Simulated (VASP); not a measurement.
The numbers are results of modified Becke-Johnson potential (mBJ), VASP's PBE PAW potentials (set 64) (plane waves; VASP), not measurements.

Input for VASP

File POSCAR:
```
Ge16
1
    0.0000000000     5.7480291759     5.7480291759
    5.7480291759     0.0000000000     5.7480291759
    5.7480291759     5.7480291759     0.0000000000
Ge
16
Direct
  1.0000000000   1.0000000000   1.0000000000
  0.1250000000   0.1250000000   0.1250000000
  1.0000000000   1.0000000000   0.5000000000
  0.1250000000   0.1250000000   0.6250000000
  1.0000000000   0.5000000000   1.0000000000
  0.1250000000   0.6250000000   0.1250000000
  1.0000000000   0.5000000000   0.5000000000
  0.1250000000   0.6250000000   0.6250000000
  0.5000000000   1.0000000000   1.0000000000
  0.6250000000   0.1250000000   0.1250000000
  0.5000000000   1.0000000000   0.5000000000
  0.6250000000   0.1250000000   0.6250000000
  0.5000000000   0.5000000000   1.0000000000
  0.6250000000   0.6250000000   0.1250000000
  0.5000000000   0.5000000000   0.5000000000
  0.6250000000   0.6250000000   0.6250000000
```

KPOINTS:
```
Automatic mesh
0
Gamma
4 4 4
0 0 0
```

**INCAR**
```
LREAL  =  Auto   # projection in real space or not
ALGO  =  Normal   # blocked Davidson
LMAXMIX  =  4   # l cut-off of mixed one-centre charges
SIGMA  =  0.05
LWAVE  =  F
NELM  =  200
ISMEAR  =  0   # Gaussian
LCHARG  =  F
METAGGA  =  MBJ
LMIXTAU  =  T
EDIFF  =  1E-6
ENCUT  =  400   # plane-wave cut-off (eV)
PREC  =  Accurate
LASPH  =  T
SYSTEM  =  Ge16
ISIF  =  0
```

POTCAR, in this order: Ge_d (PBE.64 set). Program: vasp_std. Read from the step before: WAVECAR.

What VASP printed:

### OUTCAR
```
 ion  position               nearest neighbor table
   1  0.000  0.000  0.000-   4 2.49   6 2.49  10 2.49   2 2.49
   2  0.125  0.125  0.125-   3 2.49   5 2.49   9 2.49   1 2.49
   3  0.000  0.000  0.500-   2 2.49   8 2.49  12 2.49   4 2.49
   4  0.125  0.125  0.625-   1 2.49   7 2.49  11 2.49   3 2.49
   5  0.000  0.500  0.000-   2 2.49   8 2.49  14 2.49   6 2.49
   6  0.125  0.625  0.125-   1 2.49   7 2.49  13 2.49   5 2.49
   7  0.000  0.500  0.500-   4 2.49   6 2.49  16 2.49   8 2.49
   8  0.125  0.625  0.625-   3 2.49   5 2.49  15 2.49   7 2.49
   9  0.500  0.000  0.000-   2 2.49  12 2.49  14 2.49  10 2.49
  10  0.625  0.125  0.125-   1 2.49  11 2.49  13 2.49   9 2.49
  11  0.500  0.000  0.500-   4 2.49  10 2.49  16 2.49  12 2.49
  12  0.625  0.125  0.625-   3 2.49   9 2.49  15 2.49  11 2.49
  13  0.500  0.500  0.000-   6 2.49  10 2.49  16 2.49  14 2.49
  14  0.625  0.625  0.125-   5 2.49   9 2.49  15 2.49  13 2.49
  15  0.500  0.500  0.500-   8 2.49  12 2.49  14 2.49  16 2.49
  16  0.625  0.625  0.625-   7 2.49  11 2.49  13 2.49  15 2.49
  LATTYP: Found a face centered cubic cell.
 ALAT       =    11.4960583518
 Subroutine PRICEL returns following result:
  LATTYP: Found a face centered cubic cell.
 ALAT       =     5.7480291759
 Subroutine GETGRP returns: Found 48 space group operations
The static configuration has the point symmetry T_d .
 The point group associated with its full space group is O_h .
The dynamic configuration has the point symmetry T_d .
 Subroutine INISYM returns: Found 48 space group operations
 Subroutine IBZKPT returns following result:
 Found      8 irreducible k-points:

 Following reciprocal coordinates:
            Coordinates               Weight
  0.000000  0.000000  0.000000      1.000000
  0.250000  0.000000  0.000000      8.000000
  0.500000  0.000000  0.000000      4.000000
  0.250000  0.250000  0.000000      6.000000
  0.500000  0.250000  0.000000     24.000000
 -0.250000  0.250000  0.000000     12.000000
  0.500000  0.500000  0.000000      3.000000
 -0.250000  0.500000  0.250000      6.000000
...
```

File OSZICAR:
```
       N       E                     dE             d eps       ncg     rms          rms(c)
DAV:   1     0.174743350849E+04    0.17474E+04   -0.25984E+01  2568   0.269E+01    0.503E+00
DAV:   2     0.174694417910E+04   -0.48933E+00   -0.11066E+01  2144   0.107E+01    0.398E+00
DAV:   3     0.175045681030E+04    0.35126E+01   -0.74012E-01  2358   0.386E+00    0.247E+00
DAV:   4     0.175553566183E+04    0.50789E+01   -0.23108E+00  2320   0.468E+00    0.800E-01
DAV:   5     0.175561036075E+04    0.74699E-01   -0.33263E-01  2310   0.227E+00    0.559E-01
DAV:   6     0.175634773136E+04    0.73737E+00   -0.26397E-01  2354   0.173E+00    0.166E-01
DAV:   7     0.175661171767E+04    0.26399E+00   -0.26111E-02  2204   0.450E-01    0.838E-02
DAV:   8     0.175670978994E+04    0.98072E-01   -0.11031E-02  2202   0.338E-01    0.642E-02
DAV:   9     0.175679125093E+04    0.81461E-01   -0.39502E-03  2478   0.337E-01    0.244E-02
DAV:  10     0.175679385018E+04    0.25993E-02   -0.10709E-03  2296   0.847E-02    0.842E-03
DAV:  11     0.175680143877E+04    0.75886E-02   -0.10877E-04  2558   0.346E-02    0.481E-03
DAV:  12     0.175680282824E+04    0.13895E-02   -0.78899E-06  1698   0.774E-03    0.309E-03
DAV:  13     0.175680286656E+04    0.38319E-04   -0.13906E-05  1606   0.122E-02    0.182E-03
DAV:  14     0.175680086250E+04   -0.20041E-02   -0.22391E-06  1590   0.697E-03    0.122E-03
DAV:  15     0.175680011859E+04   -0.74391E-03   -0.19135E-07  1210   0.153E-03    0.108E-03
DAV:  16     0.175679822519E+04   -0.18934E-02   -0.17242E-07  1180   0.176E-03    0.432E-04
DAV:  17     0.175679795208E+04   -0.27311E-03   -0.73406E-08  1168   0.122E-03    0.363E-04
DAV:  18     0.175679741967E+04   -0.53241E-03   -0.31387E-08  1168   0.738E-04    0.171E-04
DAV:  19     0.175679740921E+04   -0.10462E-04   -0.26700E-08  1168   0.878E-04    0.139E-04
DAV:  20     0.175679721940E+04   -0.18981E-03   -0.45111E-09  1160   0.275E-04    0.903E-05
DAV:  21     0.175679722358E+04    0.41859E-05   -0.15527E-09  1144   0.157E-04    0.962E-05
DAV:  22     0.175679723511E+04    0.11530E-04   -0.52776E-10  1144   0.925E-05    0.107E-04
DAV:  23     0.175679712019E+04   -0.11492E-03   -0.88634E-10  1144   0.185E-04    0.562E-05
DAV:  24     0.175679711471E+04   -0.54810E-05   -0.42728E-10  1144   0.706E-05    0.303E-05
DAV:  25     0.175679711668E+04    0.19694E-05   -0.11504E-11  1144   0.367E-05    0.247E-05
DAV:  26     0.175679709333E+04   -0.23349E-04   -0.12427E-11  1144   0.327E-05    0.129E-05
DAV:  27     0.175679709736E+04    0.40328E-05    0.26339E-11  1144   0.160E-05    0.105E-05
DAV:  28     0.175679707509E+04   -0.22273E-04    0.73315E-12  1144   0.264E-05    0.366E-06
DAV:  29     0.175679707326E+04   -0.18254E-05    0.76566E-13  1144   0.928E-06    0.399E-06
DAV:  30     0.175679706803E+04   -0.52359E-05    0.62030E-11  1144   0.769E-06    0.575E-06
DAV:  31     0.175679707041E+04    0.23866E-05    0.90189E-12  1138   0.427E-06    0.460E-06
DAV:  32     0.175679707760E+04    0.71910E-05    0.52364E-11  1144   0.305E-06    0.206E-06
DAV:  33     0.175679708031E+04    0.27055E-05   -0.14416E-12  1138   0.282E-06    0.985E-07
DAV:  34     0.175679708225E+04    0.19381E-05    0.67413E-11  1144   0.202E-06    0.403E-07
DAV:  35     0.175679708318E+04    0.92711E-06    0.22897E-11  1138   0.229E-06
   1 F= 0.17567971E+04 E0= 0.17567971E+04  d E =-.343361E-07
```

### OUTCAR
```
------------------------ aborting loop because EDIFF is reached ----------------------------------------
  volume of cell :      379.83
      direct lattice vectors                 reciprocal lattice vectors
     0.000000000  5.748029176  5.748029176    -0.086986336  0.086986336  0.086986336
     5.748029176  0.000000000  5.748029176     0.086986336 -0.086986336  0.086986336
     5.748029176  5.748029176  0.000000000     0.086986336  0.086986336 -0.086986336
 POSITION                                       TOTAL-FORCE (eV/Angst)
 -----------------------------------------------------------------------------------
      0.00000      0.00000      0.00000         0.000000      0.000000     -0.000000
      1.43701      1.43701      1.43701        -0.000000     -0.000000      0.000000
      2.87401      2.87401      0.00000         0.000000      0.000000      0.000000
      4.31102      4.31102      1.43701        -0.000000     -0.000000     -0.000000
      2.87401      0.00000      2.87401         0.000000      0.000000      0.000000
      4.31102      1.43701      4.31102        -0.000000     -0.000000     -0.000000
      5.74803      2.87401      2.87401         0.000000      0.000000      0.000000
      7.18504      4.31102      4.31102        -0.000000     -0.000000     -0.000000
      0.00000      2.87401      2.87401         0.000000      0.000000      0.000000
      1.43701      4.31102      4.31102        -0.000000     -0.000000     -0.000000
      2.87401      5.74803      2.87401         0.000000      0.000000      0.000000
      4.31102      7.18504      4.31102        -0.000000     -0.000000     -0.000000
      2.87401      2.87401      5.74803         0.000000      0.000000      0.000000
      4.31102      4.31102      7.18504        -0.000000     -0.000000      0.000000
      5.74803      5.74803      5.74803         0.000000      0.000000     -0.000000
      7.18504      7.18504      7.18504        -0.000000     -0.000000      0.000000
 -----------------------------------------------------------------------------------
    total drift:                                0.000042      0.000042      0.000044
  FREE ENERGIE OF THE ION-ELECTRON SYSTEM (eV)
  ---------------------------------------------------
  free  energy   TOTEN  =      1756.7970831751 eV

  energy  without entropy=     1756.7970832095  energy(sigma->0) =     1756.79708319

     CMBJ =    1.0000

     CMBJA=   -0.0120

     CMBJB=    1.0230

     CMBJE=    0.5000

    CMBJ =    1.2117
```
(Selected blocks of OUTCAR.)

### OUTCAR
```
 val. band max:        4.5650431360   @ k =   0.0000   0.0000   0.0000

 cond. band min:       4.8894440162   @ k =   0.0000   0.0000   0.0000


 Fermi energy:         4.7299488620

 k-point     1 :       0.0000    0.0000    0.0000
  band No.  band energies     occupation
      1     -20.5187      2.00000
      2     -20.5187      2.00000
      3     -20.5187      2.00000
      4     -20.5186      2.00000
      5     -20.5186      2.00000
      6     -20.5186      2.00000
      7     -20.5095      2.00000
      8     -20.5095      2.00000
      9     -20.5095      2.00000
     10     -20.5094      2.00000
     11     -20.5094      2.00000
     12     -20.5093      2.00000
     13     -20.5093      2.00000
     14     -20.5093      2.00000
     15     -20.4893      2.00000
     16     -20.4893      2.00000
     17     -20.4891      2.00000
     18     -20.4720      2.00000
     19     -20.4720      2.00000
     20     -20.4720      2.00000
     21     -20.4718      2.00000
     22     -20.4300      2.00000
     23     -20.4300      2.00000
     24     -20.4300      2.00000
     25     -20.4296      2.00000
     26     -20.4296      2.00000
     27     -20.4296      2.00000
     28     -20.4279      2.00000
     29     -20.4279      2.00000
     30     -20.3937      2.00000
     31     -20.3937      2.00000
     32     -20.3936      2.00000
     33     -20.3936      2.00000
     34     -20.3936      2.00000
     35     -20.3935      2.00000
     36     -20.3935      2.00000
     37     -20.3935      2.00000
     38     -20.3323      2.00000
     39     -20.3323      2.00000
     40     -20.3323      2.00000
     41     -20.3315      2.00000
     42     -20.3315      2.00000
     43     -20.3315      2.00000
     44     -20.2930      2.00000
     45     -20.2930      2.00000
     46     -20.2930      2.00000
     47     -20.2928      2.00000
     48     -20.2928      2.00000
     49     -20.2928      2.00000
     50     -20.2901      2.00000
     51     -20.2901      2.00000
...
```

mBJ is a potential without an energy functional, so only the levels count.

The cell is a 2×2×2 supercell of diamond-structure germanium's primitive cell. The primitive cell's L and X points fold onto Γ here, so band edges that are both at Γ don't show a direct gap. The cell's shape comes from a PBE relaxation.
